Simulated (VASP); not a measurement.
Level of theory: LDA (Ceperley-Alder, Perdew-Zunger), VASP's LDA PAW potentials (set 64) (plane waves; VASP 6.6.1).

The input files of a VASP run:

INCAR:
```
! general
SYSTEM   =  MnO2
PREC     =  Accurate
ENCUT    =  620   ! plane-wave cut-off (eV)
LREAL    =  .FALSE.
LASPH    =  .TRUE.   ! aspherical one-centre terms

! electronic loop
EDIFF    =  1E-6   ! SCF stop (eV)
NELM     =  100   ! most electronic steps
ALGO     =  Normal   ! blocked Davidson
LMAXMIX  =  4

! smearing
ISMEAR   =  1
SIGMA    =  0.1

! spin
ISPIN    =  2
MAGMOM   =  2.1 -2.1 -0.0 2*0.0 -0.0

! ions
IBRION   =  2   ! conjugate gradients
NSW      =  40   ! most ionic steps
ISIF     =  3
EDIFFG   =  -0.02
PSTRESS  =  450   ! kbar

! output
LWAVE    =  .FALSE.
LCHARG   =  .FALSE.
LORBIT   =  10
```

**KPOINTS**
```
K-points
0
gamma
  8 8 11
0 0 0
```

File POSCAR:
```
MnO2
1
    4.1458315947     0.0000000000     0.0000000000
    0.0000000000     4.1458315947     0.0000000000
    0.0000000000     0.0000000000     2.6811997561
Mn O
2 4
Direct
  0.0000000000   0.0000000000   0.0000000000
  0.5000000000   0.5000000000   0.5000000000
  0.2989839484   0.2989839484   0.0000000000
  0.7989839484   0.2010160516   0.5000000000
  0.2010160516   0.7989839484   0.5000000000
  0.7010160516   0.7010160516   0.0000000000
```

POTCAR, in this order: Mn_pv O (LDA.64 set). Program: vasp_std.

Output of the run:

### OSZICAR
```
       N       E                     dE             d eps       ncg     rms          rms(c)
DAV:   1     0.706588497519E+03    0.70659E+03   -0.31746E+04 10952   0.238E+03
DAV:   2     0.209297875729E+02   -0.68566E+03   -0.64652E+03 11512   0.636E+02
DAV:   3    -0.641513123340E+02   -0.85081E+02   -0.82551E+02 13092   0.211E+02
DAV:   4    -0.670910520511E+02   -0.29397E+01   -0.27696E+01 12606   0.364E+01
DAV:   5    -0.671474583130E+02   -0.56406E-01   -0.55910E-01 11168   0.532E+00    0.606E+01
DAV:   6    -0.607169542287E+02    0.64305E+01   -0.13666E+02 12948   0.125E+02    0.407E+01
DAV:   7    -0.549639840391E+02    0.57530E+01   -0.85572E+01 12762   0.125E+02    0.261E+01
DAV:   8    -0.526492814753E+02    0.23147E+01   -0.81218E+00 11212   0.322E+01    0.672E+00
DAV:   9    -0.524824548090E+02    0.16683E+00   -0.10637E+00 13760   0.990E+00    0.211E+00
DAV:  10    -0.524890779803E+02   -0.66232E-02   -0.93585E-02 11286   0.250E+00    0.142E+00
DAV:  11    -0.524857386987E+02    0.33393E-02   -0.33414E-02 13750   0.248E+00    0.706E-01
DAV:  12    -0.524850200881E+02    0.71861E-03   -0.12732E-02 12702   0.170E+00    0.426E-01
DAV:  13    -0.524850004173E+02    0.19671E-04   -0.92846E-04 11222   0.325E-01    0.750E-02
DAV:  14    -0.524850152615E+02   -0.14844E-04   -0.11738E-04 14390   0.879E-02    0.493E-02
DAV:  15    -0.524850091032E+02    0.61584E-05   -0.22279E-05 13776   0.640E-02    0.149E-02
DAV:  16    -0.524850095163E+02   -0.41306E-06   -0.59686E-06 11730   0.215E-02
   1 F= -.39541429E+02 E0= -.39541702E+02  d E =-.395414E+02  mag=     0.0000
```

### OUTCAR
```
------------------------ aborting loop because EDIFF is reached ----------------------------------------
  FORCE on cell =-STRESS in cart. coord.  units (eV):
  Direction    XX          YY          ZZ          XY          YZ          ZX
  --------------------------------------------------------------------------------------
  Total       13.0416382     13.0416382     12.8347620     -0.0000000      0.0000000      0.0000000
  in kB      453.4091128    453.4091128    446.2168002     -0.0000000      0.0000000      0.0000000
  external PRESSURE =       1.0116753 kB  Pullay stress =     450.0000000 kB
  volume of cell :       46.08
      direct lattice vectors                 reciprocal lattice vectors
     4.145831595  0.000000000  0.000000000     0.241206131  0.000000000  0.000000000
     0.000000000  4.145831595  0.000000000     0.000000000  0.241206131  0.000000000
     0.000000000  0.000000000  2.681199756     0.000000000  0.000000000  0.372967362
 POSITION                                       TOTAL-FORCE (eV/Angst)
 -----------------------------------------------------------------------------------
      0.00000      0.00000      0.00000         0.000000      0.000000     -0.000000
      2.07292      2.07292      1.34060         0.000000      0.000000     -0.000000
      1.23954      1.23954      0.00000        -0.011117     -0.011117     -0.000000
      3.31245      0.83338      1.34060        -0.011117      0.011117     -0.000000
      0.83338      3.31245      1.34060         0.011117     -0.011117     -0.000000
      2.90629      2.90629      0.00000         0.011117      0.011117      0.000000
 -----------------------------------------------------------------------------------
    total drift:                                0.000000      0.000000      0.000000
  FREE ENERGIE OF THE ION-ELECTRON SYSTEM (eV)
  ---------------------------------------------------
  free  energy   TOTEN  =       -52.4850095163 eV

  energy  without entropy=      -52.4858271239  energy(sigma->0) =      -52.48528205
  enthalpy is  TOTEN    =       -39.5414293935 eV   P V=       12.9435801228

 total charge

# of ion       s       p       d       tot
------------------------------------------
    1        0.446   6.671   5.260  12.377
    2        0.446   6.671   5.260  12.377
    3        1.565   3.534   0.000   5.099
    4        1.565   3.534   0.000   5.099
    5        1.565   3.534   0.000   5.099
    6        1.565   3.534   0.000   5.099
--------------------------------------------------
tot          7.154  27.478  10.520  45.152

 magnetization (x)

# of ion       s       p       d       tot
------------------------------------------
    1        0.008   0.011   1.709   1.727
    2       -0.008  -0.011  -1.709  -1.727
    3       -0.000  -0.028   0.000  -0.028
    4        0.000   0.028   0.000   0.028
    5        0.000   0.028   0.000   0.028
    6       -0.000  -0.028   0.000  -0.028
--------------------------------------------------
tot          0.000   0.000   0.000   0.000

 reached required accuracy - stopping structural energy minimisation
```
(Selected blocks of OUTCAR.)

The compound is MnO2 in the rutile structure. It was relaxed first under an external pressure of 45 GPa.
